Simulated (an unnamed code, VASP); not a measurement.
# AgW2 (W-Ag-W stack, (111) layers) in two plane-wave programs, part 2 of 2

Aim: how closely do two programs agree when they are given the same cell, functional and k mesh? The cell is taken from a series of runs on this material, whose earlier steps may have relaxed, scaled, displaced or heated it; both programs get it as it stands.

VASP 6.6.1 and the unnamed code.

So far: The starting structure; VASP: zone-centre phonons, PBE.

## Step 3: unnamed code: zone-centre phonons, PBE

Level of this step: the unnamed code beside VASP: Kohn-Sham DFT, plane waves, PBE (unnamed code).

The unnamed code runs on its default PAW (the set named soft_2) files.

The same cell, functional, mesh and smearing now go to the unnamed code, which takes its cutoff from its data sets.

input.yaml

```yaml
crystal:
  lattice:
    - [2.7151020658, -2.7101e-06, 0.0]
    - [-1.3575486859, 2.3513487179, 0.0]
    - [0.0, 0.0, 33.2454533171]
  atoms:
    - { symbol: W, position: [0.0, 0.0, 0.1613410681] }
    - { symbol: Ag, position: [0.3333333333, 0.6666666667, 0.2364643648] }
    - { symbol: W, position: [0.6666666667, 0.3333333333, 0.3115876615] }
  periodic: [true, true, false]
kpoints:
  mp_grid: { grid: [18, 18, 1] }
hamiltonian:
  xc: pbe
scf:
  occupations: { method: fermi_dirac, width: 0.1 }
output:
  eigenvalues: true
phonons:
  method: dfpt
  qpoints:
    - [0, 0, 0]
    - [0.166666667, 0.0, 0.0]
    - [0.333333333, 0.0, 0.0]
    - [0.5, 0.0, 0.0]
```

Run with:

```console
dft run input.yaml --threads 4 --pin off --max-ram 8192MiB --backend cpu --events-out ev --progress --plain --runs-dir out
```

Numbers of over 12 decimals in the logs are rounded to 6 here.

Output:

```text
Warning: crystal.symmetry: narrowed to the stabiliser of the run's FFT grids — unitary ops 12 → 6. A phonons.method: dfpt run fills in the rows of the dynamical matrix that it does not solve by its symmetry operations, which is exact only for operations that map its FFT grids onto themselves: filled in by any other, the frequencies could depend on the order in which like atoms are typed, or, by more than the grids' own error, on where the crystal sits among the grids' points. Excluded: 6 operations. The run can therefore solve more perturbations, solve them on more k-points, or both, and cost more. [rest of the remark cut]
The run solves and reports these wavevectors of phonons.qpoints, in the list's order, at another value: [0.166666667, 0.0, 0.0] as [0.166667, 0.0, 0.0], [0.333333333, 0.0, 0.0] as [0.333333, 0.0, 0.0].
Engine: dft, aarch64-unknown-linux-gnu
Pseudopotentials: kind: paw
Pseudopotential: W, paw, valence charge 14, recommended cutoff 420 eV (normal), W.paw
Pseudopotential: Ag, paw, valence charge 19, recommended cutoff 420 eV (normal), Ag.paw
Functional definition: PBE
  parameter kappa = 0.804
  parameter beta = 0.066725
  exchange = pbe_x(kappa = kappa, mu = beta*pi^2/3)
  correlation = pbe_c(beta = beta)
Crystal: 3 atoms, lattice volume = 212.244 Å³
Basis set: ecut = 420 eV, 4197 PW (Γ), exchange–correlation on 40×40×450 points (8 copies of the dense FFT grid, shifted against one another)
Bands: 29, of which v1, the nominal top of the filled ones, is band 24 counted from 1 (23 counted from 0)
Symmetry: 12 space group operations
k-points: 37 of 324 (irreducible under 6 space group operations, time reversal used)
Non-local potential: W, projectors of the file, l = 0: 3, l = 1: 2, l = 2: 2, l = 3: 1
Non-local potential: Ag, projectors of the file, l = 0: 3, l = 1: 2, l = 2: 2, l = 3: 1
PAW form: soft (Blöchl's): semilocal exchange-correlation on the pseudo side does not see the compensation charge
PAW one-centre angular grid: W, 590 points (default); XC on 64 Gauss nodes
PAW one-centre angular grid: Ag, 590 points (default); XC on 64 Gauss nodes
Initial density: superposition of atomic densities (neutral atoms: chi_scale 0, normalization atom), corrected by the library's trained network
Initial wavefunctions: pseudopotential atomic-orbital guess
Functional: x = pbe(κ = 0.804, μ = 0.219515), c = pbe(β = 0.066725)
SCF iter   1: F=—  HF=-28356.201401 eV  |F-HF|=—  |Δ(HF+E_count)|=         —  Δρ=4.88e-3  dr2=1.81e-1  ethr=1.77e-3  ⟨swp⟩=13.1  Hψ=7939  notcnv=0
preconditioner: auto → LDOS  [metal: Δε(μ)=0.020 eV  Ē_g=6.088 eV  σ=0.100 eV  W_gap=0.05  n_scr=22 (ndim 8)  ℏωp=12.2 eV  f_vac=0.717  D(μ)=2.84/eV (n_scr^D=16)  β→1.0]
SCF iter   2: F=—  HF=-28356.173128 eV  |F-HF|=—  |Δ(HF+E_count)|=   2.83e-2  Δρ=1.92e-3  dr2=1.42e-2  ethr=3.84e-4  ⟨swp⟩=3.1  Hψ=2389  notcnv=0
SCF iter   3: F=—  HF=-28356.173621 eV  |F-HF|=—  |Δ(HF+E_count)|=   4.93e-4  Δρ=7.37e-4  dr2=2.36e-3  ethr=3.01e-5  ⟨swp⟩=3.5  Hψ=2357  notcnv=0
SCF iter   4: F=—  HF=-28356.173239 eV  |F-HF|=—  |Δ(HF+E_count)|=   3.82e-4  Δρ=2.80e-4  dr2=2.55e-4  ethr=5.01e-6  ⟨swp⟩=3.4  Hψ=2389  notcnv=0
SCF iter   5: F=—  HF=-28356.173204 eV  |F-HF|=—  |Δ(HF+E_count)|=   3.56e-5  Δρ=5.30e-5  dr2=1.85e-5  ethr=5.43e-7  ⟨swp⟩=3.2  Hψ=2226  notcnv=0
SCF iter   6: F=—  HF=-28356.173201 eV  |F-HF|=—  |Δ(HF+E_count)|=   2.97e-6  Δρ=1.75e-5  dr2=9.43e-7  ethr=3.93e-8  ⟨swp⟩=3.8  Hψ=2394  notcnv=0
SCF iter   7: F=—  HF=-28356.173178 eV  |F-HF|=—  |Δ(HF+E_count)|=   2.26e-5  Δρ=4.52e-6  dr2=9.32e-8  ethr=2.01e-9  ⟨swp⟩=3.9  Hψ=2560  notcnv=0
SCF iter   8: F=—  HF=-28356.173178 eV  |F-HF|=—  |Δ(HF+E_count)|=   1.64e-7  Δρ=1.19e-6  dr2=3.15e-9  ethr=1.98e-10  ⟨swp⟩=3.5  Hψ=2274  notcnv=0
SCF iter   9: F=—  HF=-28356.173179 eV  |F-HF|=—  |Δ(HF+E_count)|=   1.12e-8  Δρ=2.15e-7  dr2=6.77e-11  ethr=6.70e-12  ⟨swp⟩=4.3  Hψ=2843  notcnv=0
SCF iter  10: F=-28356.173179 eV  HF=-28356.173179 eV  |F-HF|=1.31e-10  |Δ(HF+E_count)|=   2.16e-9  Δρ=4.15e-8  dr2=4.67e-12  ethr=1.00e-12  ⟨swp⟩=17.0  Hψ=9709  notcnv=0
SCF 1 converged in 10 iterations: F = -28356.173179 eV  dr2 = 4.67e-12
  greatest PAW one-centre occupation: 1.001 electrons in one spin orbital (limit 2), on the Ag atom at site 1 (counted from 0), in its partial waves of l = 0
NSCF: frozen V_eff on 37 k-points
WARN: eigensolver did not converge (k=34): 1 band(s) unlocked after 3 eigensolves, warm-restarted (20 sweeps on the last) at ethr=1.79e-12 eV (storage-precision floor; scheduled 1.00e-12 eV) (lowest unlocked band 28, counted from 0; max residual 1.19e-5 eV among the unlocked bands, 1.19e-5 eV over every band; other slots of this pass that fall short are told together in one closing line; warning suppressed until the next SCF loop or pass starts)
NSCF: frozen V_eff on 164 k-points
DFPT response loops at q = (0, 0, 0) (fractional): preconditioner auto → none (partly filled bands, converged f_vac=0.711); β = 0.50; Broyden in place of MSR1
NSCF: frozen V_eff on 648 k-points
DFPT response loops at q = (0.166667, 0, 0) (fractional): mixed as the last ones told, above
NSCF: frozen V_eff on 648 k-points
DFPT response loops at q = (0.333333, 0, 0) (fractional): mixed as the last ones told, above
NSCF: frozen V_eff on 328 k-points
DFPT response loops at q = (0.5, 0, 0) (fractional): mixed as the last ones told, above
SCF converged after 10 iterations
Free energy (F): -28356.173179 eV
Harris-Foulkes:  -28356.173179 eV  (|F-HF|=1.31e-10)
Internal energy: -28356.077641 eV  (E = F + TS)
E sigma→0 (E₀):  -28356.125410 eV
Entropy (-TS):   -0.095537 eV (-31.846 meV/atom)
Fermi energy:    -5.758335 eV
--- Per-component energies (eV) ---
  E_band       = -1623.484994
  E_kinetic    = 1420.968230
  E_local      = -192414.446416  (includes V_loc(G=0)·N_el)
  E_nonlocal   = 82.971187
  E_hartree    = 95326.832246
  E_xc         = -715.365187
  E_vxc        = -708.164329  (∫ρ·V_xc dr)
  E_paw        = -21025.458970  (= ΣΔE_a)
  E_vpaw       = -658.478013  (= ΣTr[D̂ρ^β])
  E_aug_tail   = 0.000188  (compensation charges beyond the density's cutoff)
  E_ewald      = 88968.421081
  E_smearing   = -0.095537  (= −TS)
  E_closure    = -0.000000  (closes the sum)
  Σ components = -28356.173179   (vs F -28356.173179, Δ=0.00e0)
--- Band table (eV; the first three rows and the last of 37) ---
  k-point 0: bands = [... 20 lower, -8.1216, -6.3482, -5.8653, -5.8653, -5.8041, -5.8041, -5.7112, -2.2635, ... 1 higher]
  k-point 1: bands = [... 20 lower, -7.9545, -6.3549, -5.9965, -5.9419, -5.7874, -5.7351, -5.6754, -2.3867, ... 1 higher]
  k-point 2: bands = [... 20 lower, -7.5906, -6.3975, -6.3251, -6.2588, -6.0229, -5.3492, -5.2934, -2.6577, ... 1 higher]
  k-point 36: bands = [... 20 lower, -6.7012, -6.6806, -6.6781, -6.6781, -6.4060, -4.3529, -4.3529, 0.5429, ... 1 higher]
--- Phonons (Γ-DFPT): 6 representative perturbations + reference (Σ response iterations 31) ---
  ASR residual: 9.602e-4 → 0.000e0 eV/Å²; symmetrization residual: 9.912e-5 eV/Å²
  The last average, over the group as it would stand without the narrowing to the FFT grids, took up to 8.377e-6 eV/Å² of the zone centre's force constants
  ASR residual per site (eV/Å²): 9.60e-4 2.29e-4 9.58e-4
  Γ frequencies (cm⁻¹): 0.00 0.00 0.00 37.32 37.32 76.99 76.99 82.69 161.21
  non-analytic LO–TO correction: not included (Born effective charges unavailable; polar crystals: no LO–TO splitting at Γ)
--- Phonons (arbitrary-q DFPT): 4 explicit q-points ---
  q = [0, 0, 0] (of the zone-centre solve; hermiticity 1.24e-5, symmetrization 6.22e-6, taken by the last average 1.05e-6): -0.00 0.00 0.00 37.32 37.32 76.99 76.99 82.69 161.21
  q = [0.166667, 0, 0] (6 solved perturbations in 1485 linear systems a pass and spin channel, the states on 324 of 324 k-point pairs; hermiticity 7.56e-6, symmetrization 3.65e-9, taken by the last average 9.81e-7): -31.70 -19.42 32.77 79.75 94.14 100.21 104.46 140.36 155.47
  q = [0.333333, 0, 0] (6 solved perturbations in 1485 linear systems a pass and spin channel, the states on 324 of 324 k-point pairs; hermiticity 6.29e-6, symmetrization 5.13e-10, taken by the last average 5.24e-7): 41.50 46.82 62.75 86.62 126.71 131.74 174.28 175.54 219.94
  q = [0.5, 0, 0] (6 solved perturbations in 765 linear systems a pass and spin channel, the states on 164 of 324 k-point pairs; hermiticity 9.62e-6, symmetrization 7.58e-7, taken by the last average 7.55e-7): 59.10 83.59 88.91 90.98 115.54 140.47 178.44 184.73 250.88
  sum rule: each row above includes the acoustic sum rule's correction from the zone centre's row sums; it moved no ω² by more than (1.19 cm⁻¹)²
```

It took 11 min on 4 threads of Arm Neoverse V2, shared host; peak memory 3.7 GiB.

## Step 4: Differences

Known differences besides the potentials themselves: the unnamed code cuts the interaction across the vacuum, VASP repeats the sheet without a dipole correction; the data sets hold 47 valence electrons in the unnamed code (on its default PAW (the set named soft_2) files) and 23 in VASP; the cutoff is 420 eV in the unnamed code and 600 eV in VASP. Total energies have different zeros and are not compared.

Both answers:

| quantity | unnamed code | VASP | difference |
| --- | --- | --- | --- |
| optical mode 1 to 2 (cm⁻¹) | 37.3 | 37.0 | +0.3 |
| optical mode 3 to 4 (cm⁻¹) | 77.0 | 76.3 | +0.87 % |
| optical mode 5 (cm⁻¹) | 82.7 | 81.8 | +1.10 % |
| optical mode 6 (cm⁻¹) | 161.2 | 159.6 | +1.03 % |

Modes are paired by rising frequency, not by their patterns, so a pair may set unlike modes beside each other; they are those without the splitting of longitudinal modes. Where the cell holds vacuum, a pressure given here is an average over it and none of the material.

## Step 5: Outcome

| Item | Value |
| --- | --- |
| r.m.s. difference of the optical zone-centre modes, each program's sorted by frequency (zone-centre phonons, PBE) | 0.87 cm⁻¹ |
| difference in optical mode 5 (zone-centre phonons, PBE) | +1.1 % |

What this shows: The r.m.s. difference of the optical zone-centre modes, each program's sorted by frequency is 0.87 cm⁻¹ (zone-centre phonons, PBE). The data sets hold unlike numbers of valence electrons (47 in the unnamed code and 23 in VASP), so part of the differences may come from the potentials. Among the rows given in per cent, the largest difference of the zone-centre phonons, PBE pair is in optical mode 5, +1.1 %. How closely two codes agree says nothing of how well the functional describes the real material.

[Lines on the potential files, build, host, timing and source positions are cut from VASP's logs without a mark.]

[Logs are printed without paths, hosts, clocks, repeated set-up lines and the standing remarks that a program may print on its own settings, such as how far it seeks lower states.]

[Hosts, paths, dates, database ids (printed as entryN), source tags and the programs' standing remarks are cut or masked in the printed files.]

[VASP runs that did not converge can be left out without a line of their own.]
